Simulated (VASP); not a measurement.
Energy against volume of ZrN (rock salt). These are optB88-vdW, VASP's PBE PAW potentials (set 64) (plane waves; VASP 6.6.1) values and carry that method's errors. Run with 520 eV cut-off, 14×14×14 Γ-centred mesh, first-order Methfessel-Paxton smearing of 0.10 eV, potentials Zr_sv N.

| V (Å³/atom) | E (eV/atom) |
|---|---|
| 11.411 | -8.21293 |
| 11.775 | -8.24281 |
| 12.139 | -8.25238 |
| 12.503 | -8.24463 |

Task: Fit these four points and predict the energy of the run at 12.867 Å³/atom.

Result: A cubic in V^(−2/3), the third-order Birch-Murnaghan form, passes through the four points with V0 = 12.15 Å³/atom and B0 = 253 GPa, and gives -8.2221 eV/atom there. The run gave -8.2221 eV/atom, -0.1 meV/atom from the fit; all five points give B0 = 253 GPa.

The compound is ZrN in the rock salt structure. It was relaxed first.
